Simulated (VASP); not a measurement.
# CsK3 (Pm-3m) in VASP: a series of runs

Runs on CsK3. Level: PBEsol. Tasks: single point.

All numbers are computed with VASP 6.6.1; they aren't measurements. Logs are shortened: lines on timing, memory, paths and dates and some standing lists are left out, and cuts for length are marked.

### 1 The cell of the first run

The structure is cubic, space group Pm-3m (No. 221). The conventional cell has a = 6.821 Å, b = 6.821 Å, c = 6.821 Å, α = 90.00°, β = 90.00°, γ = 90.00°.

### 2 Single point, PBEsol

Input file INCAR:

```
PREC     = Accurate       # precision mode
ENCUT    = 520            # plane-wave cutoff, eV
EDIFF    = 1E-6           # SCF threshold, eV
ISMEAR   = 1              # smearing method
SIGMA    = 0.1            # smearing width, eV
LREAL    = False          # projectors in reciprocal space
LASPH    = True           # aspherical terms in the spheres
NELM     = 100            # most SCF steps
ALGO     = Normal         # electronic algorithm
ISIF     = 2              # what is computed and relaxed
LWAVE    = False          # write WAVECAR
LCHARG   = False          # write CHGCAR
GGA      = PS             # functional
NBANDS   = 26             # bands
```

Input file KPOINTS:

```
regular mesh
0
Gamma
  6 6 6
```

Input file POSCAR:

```
CsK3
1.0
    6.8211547984      0.0000000000      0.0000000000
    0.0000000000      6.8211547984      0.0000000000
    0.0000000000      0.0000000000      6.8211547984
Cs K
1 3
Direct
    0.0000000000      0.0000000000      0.0000000000
    0.0000000000      0.5000000000      0.5000000000
    0.5000000000      0.0000000000      0.5000000000
    0.5000000000      0.5000000000      0.0000000000
```

Potentials or basis: VASP PAW PBE potentials, release 64 (Cs_sv, K_sv).

Launch:

```sh
$ cat potpaw_PBE.64/Cs_sv/POTCAR potpaw_PBE.64/K_sv/POTCAR > POTCAR
$ mpirun -np 1 vasp_std > vasp.out
```

OUTCAR:

```text
PREC = Accurate
   ENCUT = 520
   EDIFF = 1E-6
   ISMEAR = 1
   LREAL = False
   LASPH = True
   NELM = 100
   ISIF = 2
   GGA = PS

 ion  position               nearest neighbor table
   1  0.000  0.000  0.000-
   2  0.000  0.500  0.500-
   3  0.500  0.000  0.500-
   4  0.500  0.500  0.000-

  LATTYP: Found a simple cubic cell.
 ALAT       =     6.8211547984

  Lattice vectors:

 A1 = (   6.8211547984,   0.0000000000,   0.0000000000)
 A2 = (   0.0000000000,   6.8211547984,   0.0000000000)
 A3 = (   0.0000000000,   0.0000000000,   6.8211547984)

Analysis of symmetry for initial positions (statically):
=====================================================================
 Subroutine PRICEL returns:
 Original cell was already a primitive cell.

 Routine SETGRP: Setting up the symmetry group for a
 simple cubic supercell.

 Subroutine GETGRP returns: Found 48 space group operations
 (whereof 48 operations were pure point group operations)
 out of a pool of 48 trial point group operations.

The static configuration has the point symmetry O_h .

Analysis of symmetry for dynamics (positions and initial velocities):
=====================================================================
 Subroutine PRICEL returns:
 Original cell was already a primitive cell.

 Routine SETGRP: Setting up the symmetry group for a
 simple cubic supercell.

 Subroutine GETGRP returns: Found 48 space group operations
 (whereof 48 operations were pure point group operations)
 out of a pool of 48 trial point group operations.

The dynamic configuration has the point symmetry O_h .

 Subroutine INISYM returns: Found 48 space group operations
 (whereof 48 operations are pure point group operations),
 and found     1 'primitive' translations

----------------------------------------------------------------------------------------

                                     Primitive cell

  volume of cell :     317.3757

  direct lattice vectors                    reciprocal lattice vectors
     6.821154798  0.000000000  0.000000000     0.146602742  0.000000000  0.000000000
     0.000000000  6.821154798  0.000000000     0.000000000  0.146602742  0.000000000
     0.000000000  0.000000000  6.821154798     0.000000000  0.000000000  0.146602742

  length of vectors
     6.821154798  6.821154798  6.821154798     0.146602742  0.146602742  0.146602742

  position of ions in fractional coordinates (direct lattice)
     0.000000000  0.000000000  0.000000000
     0.000000000  0.500000000  0.500000000
     0.500000000  0.000000000  0.500000000
     0.500000000  0.500000000  0.000000000

  ion indices of the primitive-cell ions
   primitive index   ion index
                 1           1
                 2           2
                 3           3
                 4           4

----------------------------------------------------------------------------------------

 KPOINTS: regular mesh

Automatic generation of k-mesh.
 Grid dimensions read from file:
 generate k-points for:    6    6    6

 Generating k-lattice:

  Cartesian coordinates                     Fractional coordinates (reciprocal lattice)
     0.024433790  0.000000000  0.000000000     0.166666667  0.000000000  0.000000000
     0.000000000  0.024433790  0.000000000     0.000000000  0.166666667  0.000000000
     0.000000000  0.000000000  0.024433790     0.000000000  0.000000000  0.166666667

  Length of vectors
     0.024433790  0.024433790  0.024433790

  Shift w.r.t. Gamma in fractional coordinates (k-lattice)
     0.000000000  0.000000000  0.000000000

 Subroutine IBZKPT returns following result:
 ===========================================

 Found     20 irreducible k-points:

 Following reciprocal coordinates:
            Coordinates               Weight
  0.000000  0.000000  0.000000      1.000000
  0.166667  0.000000  0.000000      6.000000
  0.333333  0.000000  0.000000      6.000000
  0.500000  0.000000  0.000000      3.000000
  0.166667  0.166667  0.000000     12.000000
  0.333333  0.166667  0.000000     24.000000
[... 12 lines left out ...]
  0.500000  0.500000  0.333333      6.000000
  0.500000  0.500000  0.500000      1.000000
   k-points           NKPTS =     20   k-points in BZ     NKDIM =     20   number of bands    NBANDS=     26
   number of dos      NEDOS =    301   number of ions     NIONS =      4
   total plane-waves  NPLWV = 157464
   dimension x,y,z NGX =    54 NGY =   54 NGZ =   54
   dimension x,y,z NGXF=   108 NGYF=  108 NGZF=  108
   ions per type =               1   3
   NGX,Y,Z   is equivalent  to a cutoff of  13.16, 13.16, 13.16 a.u.
   NGXF,Y,Z  is equivalent  to a cutoff of  26.32, 26.32, 26.32 a.u.
 SYSTEM =  unknown system
   PREC   = accura    normal or accurate (medium, high low for compatibility)
   ISTART =      0    job   : 0-new  1-cont  2-samecut
   ICHARG =      2    charge: 1-file 2-atom 10-const
   ISPIN  =      1    spin polarized calculation?
   LNONCOLLINEAR =      F non collinear calculations
   LSORBIT =      F    spin-orbit coupling
   LASPH  =      T    aspherical Exc in radial PAW
   ENCUT  =  520.0 eV  38.22 Ry    6.18 a.u.  12.68 12.68 12.68*2*pi/ulx,y,z
   NELM   =    100;   NELMIN=  2; NELMDL= -5     # of ELM steps
   EDIFF  = 0.1E-05   stopping-criterion for ELM
   LREAL  =      F    real-space projection
   EDIFFG = 0.1E-04   stopping-criterion for IOM
   NSW    =      0    number of steps for IOM
   IBRION =     -1    ionic relax: 0-MD 1-quasi-New 2-CG
   NFREE  =      0    steps in history (QN), initial steepest desc. (CG)
   ISIF   =      2    stress and relaxation
   ISYM   =      2    0-nonsym 1-usesym 2-fastsym
   POTIM  = 0.5000    time-step for ionic-motion
   TEBEG  =    0.0;   TEEND  =   0.0 temperature during run
   PSTRESS=    0.0 pullay stress
   NELECT =      36.0000    total number of electrons
   NUPDOWN=      -1.0000    fix difference up-down
   EMIN   =  10.00;   EMAX   =-10.00  energy-range for DOS
   EFERMI =   0.00;   METHOD = LEGACY
   ISMEAR =     1;   SIGMA  =   0.10  broadening in eV -4-tet -1-fermi 0-gaus
   EFERMI_NEDOS =   21; number of points for ismear=-14 and -15
   IALGO  =     38    algorithm
   IMIX   =      4    mixing-type and parameters
     AMIX     =   0.40;   BMIX     =  1.00
     AMIX_MAG =   1.60;   BMIX_MAG =  1.00
  volume/ion in A,a.u.               =      79.34       535.44
  Fermi-wavevector in a.u.,A,eV,Ry     =   0.792473  1.497557  8.544640  0.628013
  Thomas-Fermi vector in A             =   1.898218
   LORBIT       =      0    0 simple, 1 ext, 2 COOP (PROOUT), +10 PAW based schemes
   GGA     = PS    functional components
   LHFCALC =     F    Hartree Fock is set to
   AEXX    =    0.0000 exact exchange contribution
   IVDW    =     0    specifies the selected vdW correction
   LEPSILON=     F    determine dielectric tensor
   LRPA    =     F    only Hartree local field effects (RPA)
 non-spin polarized calculation
 Methfessel and Paxton  Order N= 1 SIGMA  =   0.10
  energy-cutoff  :      520.00
  volume of cell :      317.38
 maximum number of plane-waves:      8578
 NGX is ok and might be reduce to    54
   NGX = 25   NGY = 25   NGZ = 25

 number of electron      36.0000000 magnetization

 Free energy of the ion-electron system (eV)
  ---------------------------------------------------
  ext. energy  EPLUGINS =         0.00000000
  ---------------------------------------------------
  free energy    TOTEN  =        -4.30295324 eV

  energy without entropy =       -4.29895826  energy(sigma->0) =       -4.30162158

 E-fermi :   0.0881     XC(G=0):  -5.7736

 val. band max:        0.0751320943   @ k =   0.5000   0.5000   0.3333
 cond. band min:       0.0938880487   @ k =   0.3333   0.3333   0.1667
 fundamental gap:      0.0187559544
 Fermi energy:         0.0881144262

 k-point     1 :       0.0000    0.0000    0.0000
  band No.  band energies     occupation
      1     -31.9027      2.00000
      2     -31.9001      2.00000
      3     -31.9001      2.00000
      4     -23.4992      2.00000
      5     -15.4626      2.00000
      6     -15.4626      2.00000
[... 18 lines left out ...]
     25       1.9573     -0.00000
     26       1.9573     -0.00000

 k-point     2 :       0.1667    0.0000    0.0000
  band No.  band energies     occupation
      1     -31.9026      2.00000
      2     -31.9003      2.00000
      3     -31.9001      2.00000
      4     -23.4992      2.00000
      5     -15.4613      2.00000
      6     -15.4613      2.00000
[... 18 lines left out ...]
     25       2.0242     -0.00000
     26       2.0446     -0.00000

 k-point     3 :       0.3333    0.0000    0.0000
  band No.  band energies     occupation
      1     -31.9022      2.00000
      2     -31.9007      2.00000
      3     -31.9001      2.00000
      4     -23.4991      2.00000
      5     -15.4583      2.00000
      6     -15.4583      2.00000
[... 18 lines left out ...]
     25       2.2052      0.00000
     26       2.6405      0.00000

 k-point     4 :       0.5000    0.0000    0.0000
  band No.  band energies     occupation
      1     -31.9018      2.00000
      2     -31.9010      2.00000
      3     -31.9001      2.00000
      4     -23.4991      2.00000
      5     -15.4562      2.00000
      6     -15.4562      2.00000
[... 18 lines left out ...]
     25       2.3546      0.00000
     26       2.7268      0.00000
[... 380 lines left out ...]
      1     -31.9012      2.00000
      2     -31.9010      2.00000
      3     -31.9007      2.00000
      4     -23.4990      2.00000
      5     -15.4644      2.00000
      6     -15.4638      2.00000
[... 18 lines left out ...]
     25       2.9558      0.00000
     26       3.1416      0.00000

 k-point    19 :       0.5000    0.5000    0.3333
  band No.  band energies     occupation
      1     -31.9010      2.00000
      2     -31.9010      2.00000
      3     -31.9010      2.00000
      4     -23.4990      2.00000
      5     -15.4662      2.00000
      6     -15.4642      2.00000
[... 18 lines left out ...]
     25       3.0833      0.00000
     26       3.1978      0.00000

 k-point    20 :       0.5000    0.5000    0.5000
  band No.  band energies     occupation
      1     -31.9010      2.00000
      2     -31.9010      2.00000
      3     -31.9010      2.00000
      4     -23.4990      2.00000
      5     -15.4663      2.00000
      6     -15.4663      2.00000
[... 18 lines left out ...]
     25       3.1550      0.00000
     26       3.1551      0.00000

------------------------ aborting loop because EDIFF is reached ----------------------------------------

  FORCE on cell =-STRESS in cart. coord.  units (eV):
  Direction    XX          YY          ZZ          XY          YZ          ZX
  --------------------------------------------------------------------------------------
  -------------------------------------------------------------------------------------
  Total        0.0426360      0.0426360      0.0426360     -0.0000000     -0.0000000      0.0000000
  in kB        0.2152354      0.2152354      0.2152354     -0.0000000     -0.0000000      0.0000000
  external PRESSURE =       0.2152354 kB  Pullay stress =       0.0000000 kB

 VOLUME and BASIS-vectors are now :
 -----------------------------------------------------------------------------
  energy-cutoff  :      520.00
  volume of cell :      317.38
      direct lattice vectors                 reciprocal lattice vectors
     6.821154798  0.000000000  0.000000000     0.146602742  0.000000000  0.000000000
     0.000000000  6.821154798  0.000000000     0.000000000  0.146602742  0.000000000
     0.000000000  0.000000000  6.821154798     0.000000000  0.000000000  0.146602742

 POSITION                                       TOTAL-FORCE (eV/Angst)
 -----------------------------------------------------------------------------------
      0.00000      0.00000      0.00000         0.000000      0.000000      0.000000
      0.00000      3.41058      3.41058         0.000000      0.000000      0.000000
      3.41058      0.00000      3.41058         0.000000      0.000000      0.000000
      3.41058      3.41058      0.00000         0.000000      0.000000      0.000000
 -----------------------------------------------------------------------------------
    total drift:                                0.000000      0.000000      0.000000

  FREE ENERGIE OF THE ION-ELECTRON SYSTEM (eV)
  ---------------------------------------------------
  free  energy   TOTEN  =        -4.3029532394 eV

  energy  without entropy=       -4.2989582624  energy(sigma->0) =       -4.30162158
```

Run time: 3.6 min. Hardware: 1 thread of Intel Xeon 6975P-C (Granite Rapids), shared host; peak memory 0.47 GiB.

What came out:

```yaml
Free_energy: -4.3030 eV
Pressure: 0.0 GPa
Band_gap_on_the_k_mesh: zero (bands 18 and 19 overlap by 0.69 eV)
```

Levels at points of the mesh, in eV from the Fermi level:
| k point | band 15 | band 16 | band 17 | band 18 | band 19 | band 20 | band 21 | band 22 |
| --- | --- | --- | --- | --- | --- | --- | --- | --- |
| (0.00, 0.00, 0.00) | -10.39 | -10.39 | -2.03 | 0.50 | 0.50 | 1.13 | 1.50 | 1.50 |
| (0.50, 0.00, 0.00) | -10.39 | -10.39 | -1.11 | -1.06 | 0.93 | 1.32 | 1.32 | 1.57 |
| (0.50, 0.50, 0.00) | -10.40 | -10.39 | -0.45 | -0.19 | -0.18 | -0.18 | 1.64 | 1.64 |
| (0.50, 0.50, 0.50) | -10.40 | -10.40 | 0.07 | 0.07 | 0.07 | 0.54 | 0.71 | 0.78 |

Caveat: the PAW data sets were made with another functional, which shifts forces and pressure a little; spin-orbit coupling is left out, which moves the levels of the heavy elements.

(Continued in part 2 of 2.)
